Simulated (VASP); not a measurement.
Given:

```
CELL_PARAMETERS angstrom
      3.50317     0.00000     0.00000
     -1.75158     3.03383     0.00000
      0.00000     0.00000     7.67578
ATOMIC_POSITIONS crystal
  Ta 0.00000 0.00000 0.00000
  Ta 0.00000 0.00000 0.50000
  Sb 0.33333 0.66667 0.25000
  Sb 0.66667 0.33333 0.75000
```

Calculation: PBEsol GGA, VASP's PBE PAW potentials (set 64) (plane waves; VASP). Run with 400 eV cut-off, 11×11×5 Γ-centred mesh, tetrahedra with Blöchl corrections, potentials Ta_pv Sb.

Unless said otherwise, spin-orbit coupling is left out, though it shifts the bands of the heavy elements here.

Task: Tabulate the total density of states (states/eV per cell) against energy, up to about the Fermi level (eV; zero at the valence-band maximum or, without a gap, the Fermi level).

Result: 
(E (eV), DOS (states/eV)): (-9.91, 2.15); (-9.72, 1.94); (-9.44, 2.23); (-9.25, 0.91); (-8.97, 0.00); (-8.78, 0.00); (-8.59, 0.00); (-8.31, 0.00); (-8.12, 0.00); (-7.84, 0.00); (-7.65, 0.00); (-7.46, 0.01); (-7.18, 0.09); (-6.99, 0.15); (-6.71, 0.40); (-6.52, 0.56); (-6.24, 1.02); (-6.05, 1.32); (-5.87, 1.67); (-5.58, 2.24); (-5.39, 2.65); (-5.11, 1.87); (-4.92, 2.08); (-4.74, 1.29); (-4.45, 1.61); (-4.27, 2.38); (-3.98, 2.89); (-3.79, 2.84); (-3.61, 4.73); (-3.33, 3.23); (-3.14, 2.74); (-2.85, 2.28); (-2.67, 2.66); (-2.48, 3.02); (-2.20, 2.84); (-2.01, 2.31); (-1.73, 2.39); (-1.54, 2.55); (-1.35, 3.01); (-1.07, 3.77); (-0.88, 2.70); (-0.60, 4.05); (-0.41, 2.27); (-0.22, 1.03); (0.06, 0.96)
Within 2 eV below the Fermi level the largest weight inside VASP's projection spheres is Ta d.

The structure was generated: TaSb was put into the NiAs type type (P6_3/mmc), which need not be its known phase. It was relaxed first, which changed the volume by -43 %.
